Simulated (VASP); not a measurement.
# Si4I in VASP: work function with PBE

Aim: the work function of Si4I with PBE.

Program: VASP 6.6.1. These are calculated values, not measurements. Logs are shortened: lines on timing, memory, paths and dates and some standing lists are left out, and cuts for length are marked.

### 1 Starting point

The cell holds a slab with vacuum, 10 atoms: a = 3.847 Å, b = 3.847 Å, c = 29.128 Å, α = 90.00°, β = 90.00°, γ = 120.00°.

The cell was built by a generator and needn't be a form met in nature.

### 2 Work function, PBE

The input, INCAR:

```
  PREC = Accurate
  ENCUT = 520
  EDIFF = 1E-6
  ISMEAR = 0
  SIGMA = 0.03
  LREAL = False
  LASPH = True
  NELM = 100
  ALGO = Normal
  ISIF = 2
  LWAVE = False
  LCHARG = True
  LDIPOL = True
  IDIPOL = 3
  DIPOL = 0.5 0.5 0.500
  GGA = PE
  LVHAR = True
  LVACPOTAV = True
  KPAR = 4
```

The input, KPOINTS:

```
Automatic mesh
0
Gamma
  8 8 1
```

The input, POSCAR:

```
Si4I                                    
1.0
    3.8466609000      0.0000000000      0.0000000000
   -1.9233304000      3.3313061000      0.0000000000
    0.0000000000      0.0000000000     29.1275000000
  Si              I             
     8     2
Direct
     0.0000000000000000    0.0000000000000000    0.3240718771699893
     0.6666669999999968    0.3333330000000032    0.3507530551257326
     0.6666669999999968    0.3333330000000032    0.4320623220228131
     0.3333330000000032    0.6666669999999968    0.4594016235630204
     0.3333330000000032    0.6666669999999968    0.5406018064369791
     0.0000000000000000    0.0000000000000000    0.5679411079771937
     0.0000000000000000    0.0000000000000000    0.6492469448742675
     0.6666669999999968    0.3333330000000032    0.6759281228300107
     0.6666669999999968    0.3333330000000032    0.7604808912714626
     0.0000000000000000    0.0000000000000000    0.2395191087285375
```

Potentials or basis: VASP PAW PBE potentials, release 64 (Si, I).

The run is started by

```
> cat potpaw_PBE.64/Si/POTCAR potpaw_PBE.64/I/POTCAR > POTCAR
> mpirun -np 4 vasp_std > vasp.out
```

OUTCAR:

```text
PREC = Accurate
   ENCUT = 520
   EDIFF = 1E-6
   ISMEAR = 0
   LREAL = False
   LASPH = True
   NELM = 100
   ISIF = 2
   GGA = PE

 ion  position               nearest neighbor table
   1  0.000  0.000  0.324-   2 2.35   2 2.35   2 2.35  10 2.46
   2  0.667  0.333  0.351-   1 2.35   1 2.35   1 2.35   3 2.37
   3  0.667  0.333  0.432-   4 2.36   4 2.36   4 2.36   2 2.37
   4  0.333  0.667  0.459-   3 2.36   3 2.36   3 2.36   5 2.37
   5  0.333  0.667  0.541-   6 2.36   6 2.36   6 2.36   4 2.37
   6  0.000  0.000  0.568-   5 2.36   5 2.36   5 2.36   7 2.37
   7  0.000  0.000  0.649-   8 2.35   8 2.35   8 2.35   6 2.37
   8  0.667  0.333  0.676-   7 2.35   7 2.35   7 2.35   9 2.46
   9  0.667  0.333  0.760-   8 2.46
  10  0.000  0.000  0.240-   1 2.46

  LATTYP: Found a hexagonal cell.
 ALAT       =     3.8466609000
 C/A-ratio  =     7.5721517329

  Lattice vectors:

 A1 = (   3.8466609000,   0.0000000000,   0.0000000000)
 A2 = (  -1.9233304000,   3.3313061000,   0.0000000000)
 A3 = (   0.0000000000,   0.0000000000,  29.1275000000)

Analysis of symmetry for initial positions (statically):
=====================================================================
 Subroutine PRICEL returns:
 Original cell was already a primitive cell.

 Routine SETGRP: Setting up the symmetry group for a
 hexagonal supercell.

 Subroutine GETGRP returns: Found 12 space group operations
 (whereof  6 operations were pure point group operations)
 out of a pool of 24 trial point group operations.

The static configuration has the point symmetry C_3v.
 The point group associated with its full space group is D_3d.

Analysis of symmetry for dynamics (positions and initial velocities):
=====================================================================
 Subroutine PRICEL returns:
 Original cell was already a primitive cell.

 Routine SETGRP: Setting up the symmetry group for a
 hexagonal supercell.

 Subroutine GETGRP returns: Found 12 space group operations
 (whereof  6 operations were pure point group operations)
 out of a pool of 24 trial point group operations.

The dynamic configuration has the point symmetry C_3v.
 The point group associated with its full space group is D_3d.

 Subroutine INISYM returns: Found 12 space group operations
 (whereof  6 operations are pure point group operations),
 and found     1 'primitive' translations

----------------------------------------------------------------------------------------

                                     Primitive cell

  volume of cell :     373.2516

  direct lattice vectors                    reciprocal lattice vectors
     3.846660900  0.000000000  0.000000000     0.259965728  0.150091277  0.000000000
    -1.923330400  3.331306100  0.000000000     0.000000000  0.300182562  0.000000000
     0.000000000  0.000000000 29.127500000     0.000000000  0.000000000  0.034331817

  length of vectors
     3.846660900  3.846660910 29.127500000     0.300182563  0.300182562  0.034331817

  position of ions in fractional coordinates (direct lattice)
     0.000000000  0.000000000  0.324071877
     0.666667000  0.333333000  0.350753055
     0.666667000  0.333333000  0.432062322
     0.333333000  0.666667000  0.459401624
     0.333333000  0.666667000  0.540601806
     0.000000000  0.000000000  0.567941108
     0.000000000  0.000000000  0.649246945
     0.666667000  0.333333000  0.675928123
     0.666667000  0.333333000  0.760480891
     0.000000000  0.000000000  0.239519109

  ion indices of the primitive-cell ions
   primitive index   ion index
                 1           1
                 2           2
                 3           3
                 4           4
                 5           5
                 6           6
                 7           7
                 8           8
                 9           9
                10          10

----------------------------------------------------------------------------------------

 KPOINTS: Automatic mesh

Automatic generation of k-mesh.
 Grid dimensions read from file:
 generate k-points for:    8    8    1

 Generating k-lattice:

  Cartesian coordinates                     Fractional coordinates (reciprocal lattice)
     0.032495716  0.018761410  0.000000000     0.125000000  0.000000000  0.000000000
     0.000000000  0.037522820  0.000000000     0.000000000  0.125000000  0.000000000
     0.000000000  0.000000000  0.034331817     0.000000000  0.000000000  1.000000000

  Length of vectors
     0.037522820  0.037522820  0.034331817

  Shift w.r.t. Gamma in fractional coordinates (k-lattice)
     0.000000000  0.000000000  0.000000000

 Subroutine IBZKPT returns following result:
 ===========================================

 Found     10 irreducible k-points:

 Following reciprocal coordinates:
            Coordinates               Weight
  0.000000  0.000000  0.000000      1.000000
  0.125000  0.000000  0.000000      6.000000
  0.250000  0.000000  0.000000      6.000000
  0.375000 -0.000000  0.000000      6.000000
  0.500000  0.000000  0.000000      3.000000
  0.125000  0.125000  0.000000      6.000000
  0.250000  0.125000  0.000000     12.000000
  0.375000  0.125000  0.000000     12.000000
  0.250000  0.250000  0.000000      6.000000
  0.375000  0.250000  0.000000      6.000000
   k-points           NKPTS =     10   k-points in BZ     NKDIM =     10   number of bands    NBANDS=     29
   number of dos      NEDOS =    301   number of ions     NIONS =     10
   total plane-waves  NPLWV = 201600
   dimension x,y,z NGX =    30 NGY =   30 NGZ =  224
   dimension x,y,z NGXF=    60 NGYF=   60 NGZF=  448
   ions per type =               8   2
   NGX,Y,Z   is equivalent  to a cutoff of  12.97, 12.97, 12.78 a.u.
   NGXF,Y,Z  is equivalent  to a cutoff of  25.93, 25.93, 25.57 a.u.
 SYSTEM =  unknown system
   PREC   = accura    normal or accurate (medium, high low for compatibility)
   ISTART =      0    job   : 0-new  1-cont  2-samecut
   ICHARG =      2    charge: 1-file 2-atom 10-const
   ISPIN  =      1    spin polarized calculation?
   LNONCOLLINEAR =      F non collinear calculations
   LSORBIT =      F    spin-orbit coupling
   LASPH  =      T    aspherical Exc in radial PAW
   ENCUT  =  520.0 eV  38.22 Ry    6.18 a.u.   7.15  7.15 54.16*2*pi/ulx,y,z
   NELM   =    100;   NELMIN=  2; NELMDL= -5     # of ELM steps
   EDIFF  = 0.1E-05   stopping-criterion for ELM
   LREAL  =      F    real-space projection
   EDIFFG = 0.1E-04   stopping-criterion for IOM
   NSW    =      0    number of steps for IOM
   IBRION =     -1    ionic relax: 0-MD 1-quasi-New 2-CG
   NFREE  =      0    steps in history (QN), initial steepest desc. (CG)
   ISIF   =      2    stress and relaxation
   ISYM   =      2    0-nonsym 1-usesym 2-fastsym
   POTIM  = 0.5000    time-step for ionic-motion
   TEBEG  =    0.0;   TEEND  =   0.0 temperature during run
   PSTRESS=    0.0 pullay stress
   NELECT =      46.0000    total number of electrons
   NUPDOWN=      -1.0000    fix difference up-down
   EMIN   =  10.00;   EMAX   =-10.00  energy-range for DOS
   EFERMI =   0.00;   METHOD = LEGACY
   ISMEAR =     0;   SIGMA  =   0.03  broadening in eV -4-tet -1-fermi 0-gaus
   EFERMI_NEDOS =   21; number of points for ismear=-14 and -15
   IALGO  =     38    algorithm
   IMIX   =      4    mixing-type and parameters
     AMIX     =   0.40;   BMIX     =  1.00
     AMIX_MAG =   1.60;   BMIX_MAG =  1.00
  volume/ion in A,a.u.               =      37.33       251.88
  Fermi-wavevector in a.u.,A,eV,Ry     =   0.814692  1.539545  9.030505  0.663723
  Thomas-Fermi vector in A             =   1.924645
   LORBIT       =      0    0 simple, 1 ext, 2 COOP (PROOUT), +10 PAW based schemes
   GGA     = PE    functional components
   LHFCALC =     F    Hartree Fock is set to
   AEXX    =    0.0000 exact exchange contribution
   IVDW    =     0    specifies the selected vdW correction
   LEPSILON=     F    determine dielectric tensor
   LRPA    =     F    only Hartree local field effects (RPA)
 non-spin polarized calculation
 Gauss-broadening in eV      SIGMA  =   0.03
  energy-cutoff  :      520.00
  volume of cell :      373.25
 maximum number of plane-waves:     10089
 NGX is ok and might be reduce to    30
   NGX = 15   NGY = 15   NGZ =109

 number of electron      46.0000001 magnetization

 dipolmoment           0.000000      0.000000     -0.000845 electrons x Angstroem

 Free energy of the ion-electron system (eV)
  ---------------------------------------------------
  ext. energy  EPLUGINS =         0.00000000
  ---------------------------------------------------
  free energy    TOTEN  =       -46.72152726 eV

  energy without entropy =      -46.72152726  energy(sigma->0) =      -46.72152726

 E-fermi :   2.0911     XC(G=0):  -6.1006

 val. band max:        1.9166993815   @ k =   0.0000   0.0000   0.0000
 cond. band min:       2.3160045366   @ k =   0.5000   0.0000   0.0000
 fundamental gap:      0.3993051551
 Fermi energy:         2.0911331165

 k-point     1 :       0.0000    0.0000    0.0000
  band No.  band energies     occupation
      1     -11.5463      2.00000
      2     -11.5344      2.00000
      3     -10.2383      2.00000
      4      -9.6920      2.00000
      5      -8.9751      2.00000
      6      -8.3744      2.00000
[... 21 lines left out ...]
     28       4.2661      0.00000
     29       4.3165      0.00000

 k-point     2 :       0.1250    0.0000    0.0000
  band No.  band energies     occupation
      1     -11.4475      2.00000
      2     -11.4356      2.00000
      3     -10.0620      2.00000
      4      -9.5225      2.00000
      5      -8.8079      2.00000
      6      -8.2001      2.00000
[... 21 lines left out ...]
     28       4.2996      0.00000
     29       4.5260      0.00000

 k-point     3 :       0.2500    0.0000    0.0000
  band No.  band energies     occupation
      1     -11.1911      2.00000
      2     -11.1792      2.00000
      3      -9.5435      2.00000
      4      -9.0259      2.00000
      5      -8.3210      2.00000
      6      -7.6918      2.00000
[... 21 lines left out ...]
     28       4.0269      0.00000
     29       4.6538      0.00000

 k-point     4 :       0.3750   -0.0000    0.0000
  band No.  band energies     occupation
      1     -10.9034      2.00000
      2     -10.8914      2.00000
      3      -8.7354      2.00000
      4      -8.2695      2.00000
      5      -7.6064      2.00000
      6      -6.9508      2.00000
[... 21 lines left out ...]
     28       3.4863      0.00000
     29       4.1851      0.00000

 k-point     5 :       0.5000    0.0000    0.0000
  band No.  band energies     occupation
      1     -10.7725      2.00000
      2     -10.7606      2.00000
      3      -8.0391      2.00000
      4      -7.7443      2.00000
      5      -7.2531      2.00000
      6      -6.6022      2.00000
[... 21 lines left out ...]
     28       3.2279      0.00000
     29       3.8634      0.00000
[... 62 lines left out ...]
     28       4.4106      0.00000
     29       4.5118      0.00000

 k-point     8 :       0.3750    0.1250    0.0000
  band No.  band energies     occupation
      1     -10.7762      2.00000
      2     -10.7643      2.00000
      3      -8.1692      2.00000
      4      -7.7806      2.00000
      5      -7.2150      2.00000
      6      -6.5451      2.00000
[... 21 lines left out ...]
     28       3.9106      0.00000
     29       4.3940      0.00000

 k-point     9 :       0.2500    0.2500    0.0000
  band No.  band energies     occupation
      1     -10.7799      2.00000
      2     -10.7680      2.00000
      3      -8.2624      2.00000
      4      -7.8323      2.00000
      5      -7.2067      2.00000
      6      -6.4965      2.00000
[... 21 lines left out ...]
     28       5.0790      0.00000
     29       5.6388      0.00000

 k-point    10 :       0.3750    0.2500    0.0000
  band No.  band energies     occupation
      1     -10.6866      2.00000
      2     -10.6746      2.00000
      3      -7.5357      2.00000
      4      -7.3364      2.00000
      5      -7.0135      2.00000
      6      -6.1688      2.00000
[... 21 lines left out ...]
     28       4.5855      0.00000
     29       5.4312      0.00000

------------------------ aborting loop because EDIFF is reached ----------------------------------------

  FORCE on cell =-STRESS in cart. coord.  units (eV):
  Direction    XX          YY          ZZ          XY          YZ          ZX
  --------------------------------------------------------------------------------------
  -------------------------------------------------------------------------------------
  Total        5.0788109      5.0788110     -0.0167395      0.0000001      0.0000000      0.0000000
  in kB       21.8007266     21.8007272     -0.0718541      0.0000003      0.0000000      0.0000000
  external PRESSURE =      14.5098666 kB  Pullay stress =       0.0000000 kB

 VOLUME and BASIS-vectors are now :
 -----------------------------------------------------------------------------
  energy-cutoff  :      520.00
  volume of cell :      373.25
      direct lattice vectors                 reciprocal lattice vectors
     3.846660900  0.000000000  0.000000000     0.259965728  0.150091277  0.000000000
    -1.923330400  3.331306100  0.000000000     0.000000000  0.300182562  0.000000000
     0.000000000  0.000000000 29.127500000     0.000000000  0.000000000  0.034331817

 POSITION                                       TOTAL-FORCE (eV/Angst)
 -----------------------------------------------------------------------------------
      0.00000      0.00000      9.43940         0.000000      0.000000      0.002184
      1.92333      1.11043     10.21656        -0.000000     -0.000000     -0.005227
      1.92333      1.11043     12.58490         0.000000      0.000000     -0.006349
     -0.00000      2.22087     13.38122        -0.000000      0.000000     -0.004642
     -0.00000      2.22087     15.74638         0.000000     -0.000000      0.004642
      0.00000      0.00000     16.54270         0.000000     -0.000000      0.006349
      0.00000      0.00000     18.91094         0.000000      0.000000      0.005227
      1.92333      1.11043     19.68810         0.000000      0.000000     -0.002184
      1.92333      1.11043     22.15091         0.000000      0.000000     -0.003826
      0.00000      0.00000      6.97659        -0.000000     -0.000000      0.003826
 -----------------------------------------------------------------------------------
    total drift:                               -0.001147      0.000662     -0.039951

  FREE ENERGIE OF THE ION-ELECTRON SYSTEM (eV)
  ---------------------------------------------------
  free  energy   TOTEN  =       -46.7215272622 eV

  energy  without entropy=      -46.7215272622  energy(sigma->0) =      -46.72152726

 vacuum level on the upper side and lower side of the slab         6.339         6.350
```

It took 78 s on 4 MPI ranks of Intel Xeon Platinum 8488C (Sapphire Rapids), shared host; peak memory 0.51 GiB.

What came out:

```yaml
Free_energy: -46.7215 eV
Largest_force: 0.006 eV/Å
Band_gap_on_the_k_mesh: 0.40 eV, indirect (least direct gap 1.15 eV)
Ionisation_potential_of_the_upper_face: 4.42 eV
```

Forces on the atoms (eV/Å):
```
Si   0.000  0.000  0.002
Si   0.000  0.000 -0.005
Si   0.000  0.000 -0.006
Si   0.000  0.000 -0.005
Si   0.000  0.000  0.005
Si   0.000  0.000  0.006
Si   0.000  0.000  0.005
Si   0.000  0.000 -0.002
I    0.000  0.000 -0.004
I    0.000  0.000  0.004
```

Levels at points of the mesh, in eV from the valence-band top:
```tsv
k point	band 19	band 20	band 21	band 22	band 23	band 24	band 25	band 26	band 27	band 28
(0.00, 0.00, 0.00)	-0.81	-0.07	-0.07	0.00	0.00	1.15	1.29	1.65	1.67	2.35
(0.50, 0.00, 0.00)	-2.55	-2.17	-2.02	-0.93	-0.88	0.40	0.67	0.82	1.30	1.31
```

Caveat: spin-orbit coupling is left out, which moves the levels of the heavy elements. Expect the measured gap to be larger: semilocal functionals such as PBE lack the derivative discontinuity.
